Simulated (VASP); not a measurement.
Computed with modified Becke-Johnson potential (mBJ), VASP's PBE PAW potentials (set 64) (plane waves; VASP).

Input for VASP

File KPOINTS_OPT:
```
k-points along high-symmetry lines
15
Line-mode
Reciprocal
  0.000000   0.000000   0.000000 ! GAMMA
  0.500000   0.500000   0.000000 ! S

  0.000000   0.000000   0.000000 ! GAMMA
  0.000000   0.000000   0.500000 ! Z

  0.000000   0.000000   0.000000 ! GAMMA
  0.500000   0.000000   0.000000 ! X

  0.000000   0.000000   0.000000 ! GAMMA
  0.000000   0.500000   0.000000 ! Y

  0.000000   0.000000   0.000000 ! GAMMA
  0.500000   0.000000   0.500000 ! U

  0.000000   0.000000   0.000000 ! GAMMA
  0.000000   0.500000   0.500000 ! T

  0.500000   0.500000   0.000000 ! S
  0.500000   0.500000   0.500000 ! R

  0.000000   0.000000   0.500000 ! Z
  0.500000   0.500000   0.500000 ! R
```

POSCAR:
```
BaTiO3
4.2925010
  0.8967550304   0.0000000000   0.0000000000
  0.0000000000   0.8968178144   0.0000000000
  0.0000000000   0.0000000000   1.0000000014
Ba Ti O
1 1 3
Direct
  0.0000000000   0.0000000000   0.0186661625
  0.5000000000   0.5000000000   0.5371897449
  0.5000000000   0.5000000000   0.9590415781
  0.0000000000   0.5000000000   0.4806854041
  0.5000000000   0.0000000000   0.4807931105
```

KPOINTS:
```
Regular mesh
0
G
 6 6 6
0 0 0
```

**INCAR**
```
! general
SYSTEM  = BaTiO3
PREC    = Accurate
ENCUT   = 520
LREAL   = .FALSE.   ! projection in real space or not
LASPH   = .TRUE.   ! aspherical one-centre terms

! electronic loop
EDIFF   = 1E-6   ! SCF stop (eV)
NELM    = 200   ! most electronic steps
ALGO    = Normal   ! blocked Davidson
LMAXMIX = 4   ! l cut-off of mixed one-centre charges
LMIXTAU = .TRUE.

! smearing
ISMEAR  = 0   ! Gaussian
SIGMA   = 0.05   ! width (eV)

! functional
METAGGA = MBJ

! ions
ISIF    = 0

! output
LWAVE   = .FALSE.
LCHARG  = .FALSE.
LORBIT  = 11   ! lm-projected
```

POTCAR, in this order: Ba_sv Ti_sv O (PBE.64 set). Program: vasp_std. Read from the step before: WAVECAR.

### OSZICAR
```
...
DAV: 159     0.461347591315E+03   -0.72085E+01   -0.29693E+01  4032   0.379E+01    0.492E+00
DAV: 160     0.465001567873E+03    0.36540E+01   -0.76180E+00  3304   0.214E+01    0.414E+00
DAV: 161     0.468875491894E+03    0.38739E+01   -0.20866E+01  3176   0.104E+02    0.314E+00
DAV: 162     0.469116583531E+03    0.24109E+00   -0.38578E+00  3672   0.212E+01    0.288E+00
DAV: 163     0.368254205683E+03   -0.10086E+03   -0.83474E+02  4904   0.153E+02    0.252E+01
DAV: 164     0.398242334358E+03    0.29988E+02   -0.12742E+03  3672   0.342E+02    0.194E+01
DAV: 165     0.401502787477E+03    0.32605E+01   -0.32122E+02  3248   0.140E+02    0.199E+01
DAV: 166     0.471630006732E+03    0.70127E+02   -0.29173E+02  3360   0.128E+02    0.458E+00
DAV: 167     0.459360032746E+03   -0.12270E+02   -0.59038E+01  3360   0.571E+01    0.534E+00
DAV: 168     0.465334045919E+03    0.59740E+01   -0.94110E+00  3992   0.243E+01    0.450E+00
DAV: 169     0.468409358152E+03    0.30753E+01   -0.21939E+01  3952   0.250E+01    0.316E+00
DAV: 170     0.467674363876E+03   -0.73499E+00   -0.10605E+00  3880   0.954E+00    0.337E+00
DAV: 171     0.454325209078E+03   -0.13349E+02   -0.12029E+02  4704   0.807E+01    0.685E+00
DAV: 172     0.441129609747E+03   -0.13196E+02   -0.15178E+02  3584   0.106E+02    0.936E+00
DAV: 173     0.467871836256E+03    0.26742E+02   -0.13617E+02  4168   0.696E+01    0.371E+00
DAV: 174     0.467534316389E+03   -0.33752E+00   -0.17619E+01  4128   0.292E+01    0.329E+00
DAV: 175     0.468446652836E+03    0.91234E+00   -0.72237E+00  3176   0.277E+01    0.309E+00
DAV: 176     0.467655523248E+03   -0.79113E+00   -0.15279E+00  3304   0.116E+01    0.328E+00
DAV: 177     0.469269749024E+03    0.16142E+01   -0.21252E+00  3344   0.111E+01    0.292E+00
DAV: 178     0.426037573720E+03   -0.43232E+02   -0.37332E+02  4440   0.154E+02    0.144E+01
DAV: 179     0.473631195504E+03    0.47594E+02   -0.46649E+02  3408   0.146E+02    0.411E+00
DAV: 180     0.469924762374E+03   -0.37064E+01   -0.48049E+01  3632   0.436E+01    0.301E+00
DAV: 181     0.465221929084E+03   -0.47028E+01   -0.26193E+01  3120   0.396E+01    0.415E+00
DAV: 182     0.367116348257E+03   -0.98106E+02   -0.81388E+02  5432   0.169E+02    0.230E+01
DAV: 183    -0.438622688662E+04   -0.47533E+04   -0.18211E+04  3680   0.267E+03    0.903E+01
DAV: 184     0.499140709585E+03    0.48854E+04   -0.32167E+03  4760   0.103E+03    0.398E+01
DAV: 185     0.488827011667E+03   -0.10314E+02   -0.73901E+02  4216   0.183E+02    0.800E+00
DAV: 186     0.469136961221E+03   -0.19690E+02   -0.14828E+02  4272   0.165E+02    0.431E+00
DAV: 187     0.468576469244E+03   -0.56049E+00   -0.52186E+01  3688   0.465E+01    0.339E+00
DAV: 188     0.464465044011E+03   -0.41114E+01   -0.17064E+01  3856   0.362E+01    0.449E+00
DAV: 189     0.468586024866E+03    0.41210E+01   -0.13948E+01  3736   0.263E+01    0.320E+00
DAV: 190     0.458710342912E+03   -0.98757E+01   -0.86862E+01  3752   0.742E+01    0.531E+00
DAV: 191     0.451575709756E+03   -0.71346E+01   -0.58014E+01  3824   0.609E+01    0.739E+00
DAV: 192     0.469993161918E+03    0.18417E+02   -0.13469E+02  3184   0.664E+01    0.273E+00
DAV: 193     0.468684099364E+03   -0.13091E+01   -0.66748E+00  4288   0.154E+01    0.312E+00
DAV: 194     0.464637705909E+03   -0.40464E+01   -0.21072E+01  3200   0.360E+01    0.408E+00
DAV: 195     0.467607149300E+03    0.29694E+01   -0.24850E+01  3080   0.456E+01    0.360E+00
DAV: 196     0.457657853555E+03   -0.99493E+01   -0.93008E+01  3320   0.802E+01    0.531E+00
DAV: 197     0.460427311822E+03    0.27695E+01   -0.40624E+01  3072   0.472E+01    0.562E+00
DAV: 198     0.469438851261E+03    0.90115E+01   -0.65660E+01  3192   0.515E+01    0.315E+00
DAV: 199     0.468140156138E+03   -0.12987E+01   -0.54588E+00  3928   0.186E+01    0.341E+00
DAV: 200     0.469131300234E+03    0.99114E+00   -0.23823E+00  3176   0.126E+01
   1 F= 0.46913130E+03 E0= 0.46913130E+03  d E =-.163007E-31
       N       E                     dE             ncg
       N       E                     dE             ncg
```

Q: The electronic loop did not converge. What happens with NELM = 300, IMIX = 1, AMIX = 0.1?

A: The run crashed.
File OSZICAR:
```
...
DAV:  28     0.103168474899E+03   -0.35514E+03   -0.30071E+03  4472   0.427E+02    0.289E+01
DAV:  29     0.437969549313E+03    0.33480E+03   -0.19016E+03  3536   0.240E+02    0.413E+01
DAV:  30     0.371914141141E+03   -0.66055E+02   -0.35155E+03  5576   0.149E+02    0.188E+02
DAV:  31     0.420438196708E+03    0.48524E+02   -0.31842E+03  5368   0.183E+02    0.459E+01
DAV:  32     0.421542077589E+03    0.11039E+01   -0.27632E+03  5768   0.157E+02    0.467E+01
DAV:  33     0.375297848391E+03   -0.46244E+02   -0.32410E+03  5304   0.403E+02    0.240E+01
DAV:  34     0.466955703374E+03    0.91658E+02   -0.13304E+03  3888   0.278E+02    0.157E+01
DAV:  35     0.311779226684E+03   -0.15518E+03   -0.17305E+03  5208   0.328E+02    0.280E+01
DAV:  36    -0.144853163208E+03   -0.45663E+03   -0.66933E+03  4824   0.862E+02    0.340E+01
DAV:  37     0.450848624187E+03    0.59570E+03   -0.26410E+03  3656   0.243E+02    0.238E+01
DAV:  38     0.425056276434E+03   -0.25792E+02   -0.15206E+03  5752   0.149E+02    0.168E+02
DAV:  39     0.425342710213E+03    0.28643E+00   -0.23607E+03  4616   0.278E+02    0.416E+01
DAV:  40     0.190380023622E+03   -0.23496E+03   -0.45762E+03  5416   0.387E+02    0.608E+01
DAV:  41     0.374471070942E+03    0.18409E+03   -0.58886E+03  4504   0.357E+02    0.542E+01
DAV:  42     0.384041392517E+03    0.95703E+01   -0.44047E+03  5672   0.207E+02    0.983E+01
DAV:  43     0.415764609757E+03    0.31723E+02   -0.28919E+03  4752   0.250E+02    0.372E+01
DAV:  44     0.476260471433E+03    0.60496E+02   -0.55554E+02  4624   0.190E+02    0.307E+01
DAV:  45     0.469082386500E+03   -0.71781E+01   -0.24459E+02  4120   0.114E+02    0.342E+01
DAV:  46     0.203849603050E+03   -0.26523E+03   -0.30957E+03  5008   0.556E+02    0.336E+01
DAV:  47     0.458595141308E+03    0.25475E+03   -0.16064E+03  4120   0.220E+02    0.259E+01
DAV:  48     0.455887493920E+03   -0.27076E+01   -0.97004E+02  5056   0.160E+02    0.213E+01
DAV:  49     0.360961855224E+03   -0.94926E+02   -0.14206E+03  5008   0.306E+02    0.252E+01
DAV:  50     0.334344626847E+02   -0.32753E+03   -0.31319E+03  4856   0.464E+02    0.316E+01
DAV:  51    -0.235014240424E+03   -0.26845E+03   -0.55031E+03  5448   0.562E+02    0.366E+01
DAV:  52     0.459576629031E+03    0.69459E+03   -0.28122E+03  3584   0.221E+02    0.266E+01
DAV:  53     0.427231808057E+03   -0.32345E+02   -0.17449E+03  5624   0.148E+02    0.161E+02
DAV:  54     0.420228475467E+03   -0.70033E+01   -0.25417E+03  4280   0.314E+02    0.453E+01
DAV:  55     0.265228103433E+03   -0.15500E+03   -0.39295E+03  5304   0.314E+02    0.450E+01
DAV:  56     0.307737791190E+03    0.42510E+02   -0.58168E+03  4400   0.368E+02    0.499E+01
DAV:  57    -0.213699648124E+04   -0.24447E+04   -0.28853E+04  5096   0.425E+02    0.799E+01
DAV:  58    -0.355454311468E+06   -0.35332E+06   -0.35303E+06  5136   0.477E+03    0.228E+02
DAV:  59     0.378458416896E+03    0.35583E+06   -0.79549E+03  3768   0.598E+02    0.102E+02
DAV:  60    -0.503313603258E+03   -0.88177E+03   -0.92128E+03  5736   0.270E+02    0.868E+01
DAV:  61     0.384367702209E+03    0.88768E+03   -0.61618E+03  4728   0.452E+02    0.577E+01
DAV:  62    -0.114124203618E+07   -0.11416E+07   -0.79284E+06  5024   0.124E+03    0.498E+02
DAV:  63     0.292854587710E+03    0.11415E+07   -0.13128E+04  4768   0.897E+02    0.822E+01
DAV:  64     0.444942178891E+03    0.15209E+03   -0.29289E+03  5064   0.325E+02    0.578E+01
DAV:  65     0.370083737403E+03   -0.74858E+02   -0.18607E+03  4512   0.234E+02    0.619E+01
DAV:  66    -0.126947719005E+03   -0.49703E+03   -0.63428E+03  4528   0.182E+02    0.494E+01
DAV:  67    -0.965202341512E+08   -0.96520E+08   -0.96463E+08  4832   0.175E+04    0.154E+03
```

The compound is BaTiO3 in the tetragonal perovskite structure, compressed by 3% along both in-plane axes as in a strained film. mBJ is a potential without an energy functional, so the energies in the logs are not meaningful total energies.
